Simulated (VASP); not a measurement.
NbTe2, 3 atoms in the cell. The cell holds a slab with vacuum, 3 atoms: a = 3.602 Å, b = 3.602 Å, c = 32.000 Å, α = 90.00°, β = 90.00°, γ = 120.00°. The cell was built by a generator and needn't be a form met in nature.

* Program: VASP 6.6.1
* Task: single point
* Functional: PBE
* Dispersion: D3(BJ)
* Potentials or basis: VASP PAW PBE potentials, release 64 (Nb_sv, Te)
* Cutoff: 520 eV
* k mesh: 15 × 15 × 1
* Occupations: gaussian, width 0.1 eV
* Spin: no spin polarisation
* Dipole correction: yes
* Further INCAR settings: ALGO = Fast; EDIFF = 1e-07; NBANDS = 20

Potentials or basis: VASP PAW PBE potentials, release 64 (Nb_sv, Te).

Command:

```console
$ cat potpaw_PBE.64/Nb_sv/POTCAR potpaw_PBE.64/Te/POTCAR > POTCAR
$ mpirun -np 1 vasp_std > vasp.out
```

Hardware: 1 thread of Intel(R) Xeon(R) 6975P-C (Granite Rapids) (shared host).

**Question.** Estimate the wall time of this run.

**Answer.** Run time: 4.3 min on 1 thread of Intel(R) Xeon(R) 6975P-C (Granite Rapids), with other jobs on the host, peak memory 0.57 GiB. Counts: scf iterations 27, k points 27.
